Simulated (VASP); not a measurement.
Calculation: PBE GGA, VASP's PBE PAW potentials (set 64) (plane waves; VASP).

Input for VASP

**POSCAR**
```
TaC
1
    0.0000000000     2.1985411573     2.1985411573
    2.1985411573     0.0000000000     2.1985411573
    2.1985411573     2.1985411573     0.0000000000
Ta C
1 1
Direct
  0.0000000000   0.0000000000   0.0000000000
  0.5000000000   0.5000000000   0.5000000000
```

INCAR:
```
# general
SYSTEM  = TaC
PREC    = Accurate
ENCUT   = 620
LREAL   = .FALSE.
LASPH   = .TRUE.   # aspherical one-centre terms

# electronic loop
EDIFF   = 1E-6   # SCF stop (eV)
NELM    = 100   # most electronic steps
ALGO    = Normal
LMAXMIX = 6   # l cut-off of mixed one-centre charges

# smearing
ISMEAR  = 1   # Methfessel-Paxton
SIGMA   = 0.1   # width (eV)

# functional
GGA     = PE

# ions
IBRION  = 2
NSW     = 40
ISIF    = 3
EDIFFG  = -0.02   # ionic stop
PSTRESS = 300   # kbar

# output
LWAVE   = .FALSE.
LCHARG  = .FALSE.
```

### KPOINTS
```
Automatic mesh
0
Gamma
14 14 14
0 0 0
```

POTCAR, in this order: Ta_pv C (PBE.64 set). Program: vasp_std.

Output

OSZICAR:
```
       N       E                     dE             d eps       ncg     rms          rms(c)
DAV:   1     0.889527064903E+02    0.88953E+02   -0.92460E+03  2288   0.154E+03
DAV:   2    -0.219890410051E+02   -0.11094E+03   -0.10610E+03  2621   0.348E+02
DAV:   3    -0.255427118835E+02   -0.35537E+01   -0.34773E+01  2924   0.542E+01
DAV:   4    -0.255950388675E+02   -0.52327E-01   -0.51871E-01  2707   0.580E+00
DAV:   5    -0.255957495062E+02   -0.71064E-03   -0.71043E-03  2833   0.589E-01    0.272E+01
DAV:   6    -0.221985414401E+02    0.33972E+01   -0.15430E+01  2483   0.322E+01    0.107E+01
DAV:   7    -0.221515927068E+02    0.46949E-01   -0.29732E-01  2498   0.515E+00    0.637E+00
DAV:   8    -0.221279759643E+02    0.23617E-01   -0.55959E-02  2496   0.228E+00    0.381E-01
DAV:   9    -0.221268922310E+02    0.10837E-02   -0.95695E-03  2593   0.652E-01    0.181E-01
DAV:  10    -0.221266795029E+02    0.21273E-03   -0.14983E-03  2563   0.377E-01    0.292E-02
DAV:  11    -0.221266696418E+02    0.98610E-05   -0.46815E-05  2664   0.794E-02    0.176E-02
DAV:  12    -0.221266669957E+02    0.26462E-05   -0.78687E-06  2676   0.297E-02    0.735E-03
DAV:  13    -0.221266667364E+02    0.25931E-06   -0.22145E-07  1219   0.621E-03
   1 F= -.18147020E+02 E0= -.18146884E+02  d E =-.181470E+02
       N       E                     dE             d eps       ncg     rms          rms(c)
DAV:   1    -0.221430939183E+02   -0.16427E-01   -0.18811E+01  2297   0.628E+01    0.992E+00
DAV:   2    -0.217253612417E+02    0.41773E+00   -0.59086E-01  2345   0.110E+01    0.376E+00
DAV:   3    -0.216085468479E+02    0.11681E+00   -0.22942E-01  2429   0.618E+00    0.475E-01
DAV:   4    -0.216054876444E+02    0.30592E-02   -0.10865E-02  2683   0.126E+00    0.451E-01
DAV:   5    -0.216058582216E+02   -0.37058E-03   -0.11917E-03  2695   0.379E-01    0.472E-02
DAV:   6    -0.216058621317E+02   -0.39101E-05   -0.28958E-05  2543   0.610E-02    0.223E-02
DAV:   7    -0.216058600136E+02    0.21181E-05   -0.50148E-07  1426   0.872E-03    0.334E-03
DAV:   8    -0.216058602228E+02   -0.20916E-06   -0.98185E-08  1204   0.373E-03
   2 F= -.17996648E+02 E0= -.17996661E+02  d E =0.150372E+00
       N       E                     dE             d eps       ncg     rms          rms(c)
DAV:   1    -0.223693478895E+02   -0.76349E+00   -0.11737E+01  2300   0.525E+01    0.746E+00
DAV:   2    -0.221186583193E+02    0.25069E+00   -0.37838E-01  2354   0.820E+00    0.281E+00
DAV:   3    -0.220550878456E+02    0.63570E-01   -0.12481E-01  2444   0.410E+00    0.392E-01
DAV:   4    -0.220523780548E+02    0.27098E-02   -0.89338E-03  2700   0.117E+00    0.292E-01
DAV:   5    -0.220525983002E+02   -0.22025E-03   -0.67449E-04  2669   0.268E-01    0.379E-02
DAV:   6    -0.220525961188E+02    0.21814E-05   -0.27719E-05  2546   0.584E-02    0.208E-02
DAV:   7    -0.220525963682E+02   -0.24936E-06   -0.60297E-07  1568   0.942E-03
   3 F= -.18162801E+02 E0= -.18162694E+02  d E =-.157801E-01
       N       E                     dE             d eps       ncg     rms          rms(c)
DAV:   1    -0.220500777465E+02    0.25184E-02   -0.88894E-04  2309   0.440E-01    0.638E-02
DAV:   2    -0.220500582891E+02    0.19457E-04   -0.28989E-05  2354   0.729E-02    0.238E-02
DAV:   3    -0.220500536837E+02    0.46054E-05   -0.99809E-06  2426   0.373E-02    0.321E-03
DAV:   4    -0.220500537743E+02   -0.90676E-07   -0.60376E-07  1180   0.999E-03
   4 F= -.18162816E+02 E0= -.18162710E+02  d E =-.157952E-01
```

### OUTCAR
```
------------------------ aborting loop because EDIFF is reached ----------------------------------------
  FORCE on cell =-STRESS in cart. coord.  units (eV):
  Direction    XX          YY          ZZ          XY          YZ          ZX
  --------------------------------------------------------------------------------------
  Total        3.8826217      3.8826217      3.8826217      0.0000000      0.0000000      0.0000000
  in kB      299.6437236    299.6437236    299.6437236      0.0000000      0.0000000      0.0000000
  external PRESSURE =      -0.3562764 kB  Pullay stress =     300.0000000 kB
  volume of cell :       20.76
      direct lattice vectors                 reciprocal lattice vectors
    -0.000000000  2.181390874  2.181390874    -0.229211558  0.229211558  0.229211558
     2.181390874  0.000000000  2.181390874     0.229211558 -0.229211558  0.229211558
     2.181390874  2.181390874  0.000000000     0.229211558  0.229211558 -0.229211558
  FREE ENERGIE OF THE ION-ELECTRON SYSTEM (eV)
  ---------------------------------------------------
  free  energy   TOTEN  =       -22.0500537743 eV

  energy  without entropy=      -22.0497374802  energy(sigma->0) =      -22.04994834
  enthalpy is  TOTEN    =       -18.1628156682 eV   P V=        3.8872381062

 reached required accuracy - stopping structural energy minimisation
```
(Selected blocks of OUTCAR.)

File CONTCAR:
```
TaC
   1.00000000000000
    -0.0000000000000000    2.1813908735382661    2.1813908735382661
     2.1813908735382661    0.0000000000000000    2.1813908735382661
     2.1813908735382661    2.1813908735382661    0.0000000000000000
  Ta              C
     1     1
Direct
     0.0000000000000000    1.0000000000000000    1.0000000000000000
     0.5000000000000000    0.5000000000000000    0.5000000000000000
```

Energy and stress use the plane-wave basis of the starting cell.

The compound is TaC in the rock salt structure. This run relaxes it under an external pressure of 30 GPa. Symmetry was kept, so distortions that lower it aren't found. The electron count is odd and the run is not spin-polarised, which forces a metal.
